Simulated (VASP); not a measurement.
# MgSiSe3 (perovskite type (invented)) (Pm-3m) in VASP: a series of runs

The runs below take MgSiSe3 (perovskite type (invented)) through single point, relaxation of cell and atoms, with PBE.

Everything below comes from runs of VASP 6.6.1. Logs are shortened: lines on timing, memory, paths and dates and some standing lists are left out, and cuts for length are marked.

## (1) The cell of the first run

It takes space group Pm-3m (No. 221, cubic). The conventional cell has a = 4.860 Å, b = 4.860 Å, c = 4.860 Å, α = 90.00°, β = 90.00°, γ = 90.00°. Within 4.5 Å of Mg (site symmetry m-3m) lie 12 Se at 3.44 Å and 8 Si at 4.21 Å. Within 3.2 Å of Si (site symmetry m-3m) lie 6 Se at 2.43 Å. Se (site symmetry 4/mmm) has 2 Si at 2.43 Å within 3.2 Å.

## (2) Single point, PBE

INCAR reads:

```
PREC = Accurate
ENCUT = 520
EDIFF = 1E-6
ISMEAR = 0
SIGMA = 0.1
LREAL = F
LASPH = T
NELM = 100
ALGO = Normal
ISIF = 2
LWAVE = F
LCHARG = T
GGA = PE
LELF = T
LVHAR = T
NBANDS = 20
```

KPOINTS reads:

```
Automatic mesh
0
Gamma
  8 8 8
```

POSCAR reads:

```
MgSiSe3
1.0
    4.8597247679      0.0000000000      0.0000000000
    0.0000000000      4.8597247679      0.0000000000
    0.0000000000      0.0000000000      4.8597247679
Mg Si Se
1 1 3
Direct
    0.0000000000      0.0000000000      0.0000000000
    0.5000000000      0.5000000000      0.5000000000
    0.5000000000      0.5000000000      0.0000000000
    0.5000000000      0.0000000000      0.5000000000
    0.0000000000      0.5000000000      0.5000000000
```

Potentials or basis: VASP PAW PBE potentials, release 64 (Mg, Si, Se).

Launch:

```console
> cat potpaw_PBE.64/Mg/POTCAR potpaw_PBE.64/Si/POTCAR potpaw_PBE.64/Se/POTCAR > POTCAR
> mpirun -np 1 vasp_std > vasp.out
```

OUTCAR:

```text
PREC = Accurate
   ENCUT = 520
   EDIFF = 1E-6
   ISMEAR = 0
   LREAL = F
   LASPH = T
   NELM = 100
   ISIF = 2
   GGA = PE

 ion  position               nearest neighbor table
   1  0.000  0.000  0.000-
   2  0.500  0.500  0.500-   3 2.43   4 2.43   5 2.43   3 2.43   4 2.43   5 2.43
   3  0.500  0.500  0.000-   2 2.43   2 2.43
   4  0.500  0.000  0.500-   2 2.43   2 2.43
   5  0.000  0.500  0.500-   2 2.43   2 2.43

  LATTYP: Found a simple cubic cell.
 ALAT       =     4.8597247679

  Lattice vectors:

 A1 = (   4.8597247679,   0.0000000000,   0.0000000000)
 A2 = (   0.0000000000,   4.8597247679,   0.0000000000)
 A3 = (   0.0000000000,   0.0000000000,   4.8597247679)

Analysis of symmetry for initial positions (statically):
=====================================================================
 Subroutine PRICEL returns:
 Original cell was already a primitive cell.

 Routine SETGRP: Setting up the symmetry group for a
 simple cubic supercell.

 Subroutine GETGRP returns: Found 48 space group operations
 (whereof 48 operations were pure point group operations)
 out of a pool of 48 trial point group operations.

The static configuration has the point symmetry O_h .

Analysis of symmetry for dynamics (positions and initial velocities):
=====================================================================
 Subroutine PRICEL returns:
 Original cell was already a primitive cell.

 Routine SETGRP: Setting up the symmetry group for a
 simple cubic supercell.

 Subroutine GETGRP returns: Found 48 space group operations
 (whereof 48 operations were pure point group operations)
 out of a pool of 48 trial point group operations.

The dynamic configuration has the point symmetry O_h .

 Subroutine INISYM returns: Found 48 space group operations
 (whereof 48 operations are pure point group operations),
 and found     1 'primitive' translations

----------------------------------------------------------------------------------------

                                     Primitive cell

  volume of cell :     114.7718

  direct lattice vectors                    reciprocal lattice vectors
     4.859724768  0.000000000  0.000000000     0.205772970  0.000000000  0.000000000
     0.000000000  4.859724768  0.000000000     0.000000000  0.205772970  0.000000000
     0.000000000  0.000000000  4.859724768     0.000000000  0.000000000  0.205772970

  length of vectors
     4.859724768  4.859724768  4.859724768     0.205772970  0.205772970  0.205772970

  position of ions in fractional coordinates (direct lattice)
     0.000000000  0.000000000  0.000000000
     0.500000000  0.500000000  0.500000000
     0.500000000  0.500000000  0.000000000
     0.500000000  0.000000000  0.500000000
     0.000000000  0.500000000  0.500000000

  ion indices of the primitive-cell ions
   primitive index   ion index
                 1           1
                 2           2
                 3           3
                 4           4
                 5           5

----------------------------------------------------------------------------------------

 KPOINTS: Automatic mesh

Automatic generation of k-mesh.
 Grid dimensions read from file:
 generate k-points for:    8    8    8

 Generating k-lattice:

  Cartesian coordinates                     Fractional coordinates (reciprocal lattice)
     0.025721621  0.000000000  0.000000000     0.125000000  0.000000000  0.000000000
     0.000000000  0.025721621  0.000000000     0.000000000  0.125000000  0.000000000
     0.000000000  0.000000000  0.025721621     0.000000000  0.000000000  0.125000000

  Length of vectors
     0.025721621  0.025721621  0.025721621

  Shift w.r.t. Gamma in fractional coordinates (k-lattice)
     0.000000000  0.000000000  0.000000000

 Subroutine IBZKPT returns following result:
 ===========================================

 Found     35 irreducible k-points:

 Following reciprocal coordinates:
            Coordinates               Weight
  0.000000  0.000000  0.000000      1.000000
  0.125000  0.000000  0.000000      6.000000
  0.250000  0.000000  0.000000      6.000000
  0.375000  0.000000  0.000000      6.000000
  0.500000  0.000000  0.000000      3.000000
  0.125000  0.125000  0.000000     12.000000
[... 16 lines left out ...]
  0.375000  0.375000  0.125000     24.000000
  0.500000  0.375000  0.125000     24.000000
 [... further k-points ...]
   k-points           NKPTS =     35   k-points in BZ     NKDIM =     35   number of bands    NBANDS=     20
   number of dos      NEDOS =    301   number of ions     NIONS =      5
   total plane-waves  NPLWV =  46656
   dimension x,y,z NGX =    36 NGY =   36 NGZ =   36
   dimension x,y,z NGXF=    72 NGYF=   72 NGZF=   72
   ions per type =               1   1   3
   NGX,Y,Z   is equivalent  to a cutoff of  12.32, 12.32, 12.32 a.u.
   NGXF,Y,Z  is equivalent  to a cutoff of  24.63, 24.63, 24.63 a.u.
 SYSTEM =  unknown system
   PREC   = accura    normal or accurate (medium, high low for compatibility)
   ISTART =      0    job   : 0-new  1-cont  2-samecut
   ICHARG =      2    charge: 1-file 2-atom 10-const
   ISPIN  =      1    spin polarized calculation?
   LNONCOLLINEAR =      F non collinear calculations
   LSORBIT =      F    spin-orbit coupling
   LASPH  =      T    aspherical Exc in radial PAW
   ENCUT  =  520.0 eV  38.22 Ry    6.18 a.u.   9.04  9.04  9.04*2*pi/ulx,y,z
   NELM   =    100;   NELMIN=  2; NELMDL= -5     # of ELM steps
   EDIFF  = 0.1E-05   stopping-criterion for ELM
   LREAL  =      F    real-space projection
   EDIFFG = 0.1E-04   stopping-criterion for IOM
   NSW    =      0    number of steps for IOM
   IBRION =     -1    ionic relax: 0-MD 1-quasi-New 2-CG
   NFREE  =      0    steps in history (QN), initial steepest desc. (CG)
   ISIF   =      2    stress and relaxation
   ISYM   =      2    0-nonsym 1-usesym 2-fastsym
   POTIM  = 0.5000    time-step for ionic-motion
   TEBEG  =    0.0;   TEEND  =   0.0 temperature during run
   PSTRESS=    0.0 pullay stress
   NELECT =      24.0000    total number of electrons
   NUPDOWN=      -1.0000    fix difference up-down
   EMIN   =  10.00;   EMAX   =-10.00  energy-range for DOS
   EFERMI =   0.00;   METHOD = LEGACY
   ISMEAR =     0;   SIGMA  =   0.10  broadening in eV -4-tet -1-fermi 0-gaus
   EFERMI_NEDOS =   21; number of points for ismear=-14 and -15
   IALGO  =     38    algorithm
   IMIX   =      4    mixing-type and parameters
     AMIX     =   0.40;   BMIX     =  1.00
     AMIX_MAG =   1.60;   BMIX_MAG =  1.00
  volume/ion in A,a.u.               =      22.95       154.90
  Fermi-wavevector in a.u.,A,eV,Ry     =   0.971703  1.836253 12.846714  0.944207
  Thomas-Fermi vector in A             =   2.101942
   LORBIT       =      0    0 simple, 1 ext, 2 COOP (PROOUT), +10 PAW based schemes
   GGA     = PE    functional components
   LHFCALC =     F    Hartree Fock is set to
   AEXX    =    0.0000 exact exchange contribution
   IVDW    =     0    specifies the selected vdW correction
   LEPSILON=     F    determine dielectric tensor
   LRPA    =     F    only Hartree local field effects (RPA)
 non-spin polarized calculation
 Gauss-broadening in eV      SIGMA  =   0.10
  energy-cutoff  :      520.00
  volume of cell :      114.77
 maximum number of plane-waves:      3136
   NGX = 19   NGY = 19   NGZ = 19

 number of electron      24.0000003 magnetization

 Free energy of the ion-electron system (eV)
  ---------------------------------------------------
  ext. energy  EPLUGINS =         0.00000000
  ---------------------------------------------------
  free energy    TOTEN  =       -17.50294692 eV

  energy without entropy =      -17.48946030  energy(sigma->0) =      -17.49620361

 E-fermi :   3.7585     XC(G=0):  -9.2984

 val. band max:        3.7490507372   @ k =   0.3750   0.3750   0.3750
 cond. band min:       3.7687842067   @ k =   0.3750   0.2500   0.1250
 fundamental gap:      0.0197334694
 Fermi energy:         3.7584944151

 k-point     1 :       0.0000    0.0000    0.0000
  band No.  band energies     occupation
      1     -10.9632      2.00000
      2      -8.0876      2.00000
      3      -8.0876      2.00000
      4      -2.2001      2.00000
      5      -2.2001      2.00000
      6      -2.2001      2.00000
[... 12 lines left out ...]
     19       8.8038      0.00000
     20      10.5811      0.00000

 k-point     2 :       0.1250    0.0000    0.0000
  band No.  band energies     occupation
      1     -10.9005      2.00000
      2      -8.2153      2.00000
      3      -8.0823      2.00000
      4      -2.3481      2.00000
      5      -2.1551      2.00000
      6      -2.1551      2.00000
[... 12 lines left out ...]
     19       9.1533      0.00000
     20      10.4178      0.00000

 k-point     3 :       0.2500    0.0000    0.0000
  band No.  band energies     occupation
      1     -10.7246      2.00000
      2      -8.5436      2.00000
      3      -8.0696      2.00000
      4      -2.5206      2.00000
      5      -2.0372      2.00000
      6      -2.0372      2.00000
[... 12 lines left out ...]
     19      10.0719      0.00000
     20      10.2945      0.00000

 k-point     4 :       0.3750    0.0000    0.0000
  band No.  band energies     occupation
      1     -10.4876      2.00000
      2      -8.9260      2.00000
      3      -8.0568      2.00000
      4      -2.5722      2.00000
      5      -1.9028      2.00000
      6      -1.9028      2.00000
[... 12 lines left out ...]
     19       9.1119      0.00000
     20      11.2474      0.00000

 k-point     5 :       0.5000    0.0000    0.0000
  band No.  band energies     occupation
      1     -10.3514      2.00000
      2      -9.1204      2.00000
      3      -8.0514      2.00000
      4      -2.5712      2.00000
      5      -1.8408      2.00000
      6      -1.8408      2.00000
[... 12 lines left out ...]
     19       9.0152      0.00000
     20      11.4203      0.00000
[... 353 lines left out ...]
      6      -0.2034      2.00000
[... 12 lines left out ...]
     19      10.0212      0.00000
     20      10.5040      0.00000

 k-point    22 :       0.5000    0.2500    0.1250
  band No.  band energies     occupation
      1     -10.0169      2.00000
      2      -9.0714      2.00000
      3      -8.4446      2.00000
      4      -4.2373      2.00000
      5      -1.0882      2.00000
      6      -0.3571      2.00000
[... 12 lines left out ...]
     19       9.8491      0.00000
     20      10.7745      0.00000

 k-point    23 :       0.3750    0.3750    0.1250
  band No.  band energies     occupation
      1      -9.8996      2.00000
      2      -8.9202      2.00000
      3      -8.7114      2.00000
      4      -4.4948      2.00000
      5      -0.9993      2.00000
      6      -0.5780      2.00000
[... 12 lines left out ...]
     19       9.6645      0.00000
     20      10.8500      0.00000

 k-point    24 :       0.5000    0.3750    0.1250
  band No.  band energies     occupation
      1      -9.7205      2.00000
      2      -9.0440      2.00000
      3      -8.7800      2.00000
      4      -4.6003      2.00000
      5      -0.9244      2.00000
      6      -0.7214      2.00000
[... 12 lines left out ...]
     19       9.4895      0.00000
     20      11.5470      0.00000

 [... further k-points ...]
[... 5 lines left out ...]
  --------------------------------------------------------------------------------------
  -------------------------------------------------------------------------------------
  Total        0.0240004      0.0240004      0.0240004      0.0000000      0.0000000     -0.0000000
  in kB        0.3350374      0.3350374      0.3350374      0.0000000      0.0000000     -0.0000000
  external PRESSURE =       0.3350374 kB  Pullay stress =       0.0000000 kB

 VOLUME and BASIS-vectors are now :
 -----------------------------------------------------------------------------
  energy-cutoff  :      520.00
  volume of cell :      114.77
      direct lattice vectors                 reciprocal lattice vectors
     4.859724768  0.000000000  0.000000000     0.205772970  0.000000000  0.000000000
     0.000000000  4.859724768  0.000000000     0.000000000  0.205772970  0.000000000
     0.000000000  0.000000000  4.859724768     0.000000000  0.000000000  0.205772970

 POSITION                                       TOTAL-FORCE (eV/Angst)
 -----------------------------------------------------------------------------------
      0.00000      0.00000      0.00000         0.000000      0.000000      0.000000
      2.42986      2.42986      2.42986         0.000000      0.000000      0.000000
      2.42986      2.42986      0.00000         0.000000      0.000000      0.000000
      2.42986      0.00000      2.42986         0.000000      0.000000      0.000000
      0.00000      2.42986      2.42986         0.000000      0.000000      0.000000
 -----------------------------------------------------------------------------------
    total drift:                                0.000000      0.000000      0.000000

  FREE ENERGIE OF THE ION-ELECTRON SYSTEM (eV)
  ---------------------------------------------------
  free  energy   TOTEN  =       -17.5029469247 eV

  energy  without entropy=      -17.4894603043  energy(sigma->0) =      -17.49620361
```

It took 57 s on 1 thread of AMD EPYC 7R13 (Zen 3), shared host; peak memory 0.22 GiB.

What came out:

```yaml
Free_energy: -17.5029 eV
Pressure: 0.0 GPa
Band_gap_on_the_k_mesh: zero (bands 12 and 13 overlap by 1.62 eV)
```

## (3) Relaxation of cell and atoms, PBE

This run uses another cell than the first one, of 21.57 Å³/atom.

INCAR reads:

```
PREC     = Accurate       # precision mode
ENCUT    = 600            # plane-wave cutoff, eV
EDIFF    = 1E-6           # SCF threshold, eV
ISMEAR   = 0              # smearing method
SIGMA    = 0.1            # smearing width, eV
LREAL    = F              # projectors in reciprocal space
LASPH    = T              # aspherical terms in the spheres
NELM     = 100            # most SCF steps
ALGO     = Normal         # electronic algorithm
ISIF     = 3              # what is computed and relaxed
LWAVE    = F              # write WAVECAR
LCHARG   = F              # write CHGCAR
GGA      = PE             # functional
IBRION   = 2              # ionic algorithm
NSW      = 100            # ionic steps
EDIFFG   = -0.005         # ionic threshold
```

KPOINTS is that of step 2.

Edit POSCAR of step 2 so:

```diff
@@ -2,5 +2,5 @@
 1.0
-    4.8597247679      0.0000000000      0.0000000000
-    0.0000000000      4.8597247679      0.0000000000
-    0.0000000000      0.0000000000      4.8597247679
+    4.7600000000      0.0000000000      0.0000000000
+    0.0000000000      4.7600000000      0.0000000000
+    0.0000000000      0.0000000000      4.7600000000
 Mg Si Se
```

Potentials or basis: VASP PAW PBE potentials, release 64 (Mg, Si, Se).

Launch:

```console
> cat potpaw_PBE.64/Mg/POTCAR potpaw_PBE.64/Si/POTCAR potpaw_PBE.64/Se/POTCAR > POTCAR
> mpirun -np 1 vasp_std > vasp.out
```

It took 1.7 min on 1 thread of AMD EPYC 7R13 (Zen 3), shared host; peak memory 0.26 GiB.

The run converged. Its results:

```
Free energy                           : -17.5029 eV
Relaxed volume                        : 22.97 Å³/atom
Relaxed cell                          : a = 4.861 Å, b = 4.861 Å, c = 4.861 Å, α = 90.00°, β = 90.00°, γ = 90.00°
Space group after relaxing (to 0.1 Å) : Pm-3m (No. 221)
Energy gained by relaxing             : 16.7 meV/atom
Ionic steps                           : 3
Pressure after relaxing               : 0.0 GPa
Band gap on the k mesh                : zero (bands 12 and 13 overlap by 1.62 eV)
```

The path:
| step | energy change (eV) | largest force (eV/Å) | pressure (GPa) | volume (Å³) |
| --- | --- | --- | --- | --- |
| 1 | 0.0000 | 0.0000 | 4.06 | 107.85 |
| 2 | -0.0791 | 0.0000 | -0.82 | 116.61 |
| 3 | -0.0837 | 0.0000 | 0.00 | 114.83 |

Final structure:
```
CELL_PARAMETERS angstrom
4.86055 0.00000 0.00000
0.00000 4.86055 0.00000
0.00000 0.00000 4.86055
ATOMIC_POSITIONS crystal
Mg 0.00000 0.00000 0.00000
Si 0.50000 0.50000 0.50000
Se 0.50000 0.50000 0.00000
Se 0.50000 0.00000 0.50000
Se 0.00000 0.50000 0.50000
```

Levels at points of the mesh, in eV from the Fermi level:
```csv
k point,band 10,band 11,band 12,band 13,band 14,band 15
"(0.00, 0.00, 0.00)",-0.86,-0.82,-0.82,-0.82,0.05,4.51
"(0.50, 0.00, 0.00)",-1.58,-0.71,-0.71,0.90,1.12,3.61
"(0.50, 0.50, 0.00)",-2.01,-1.38,0.73,1.68,2.23,2.23
"(0.50, 0.50, 0.50)",-0.68,0.79,0.79,0.79,1.97,1.97
```
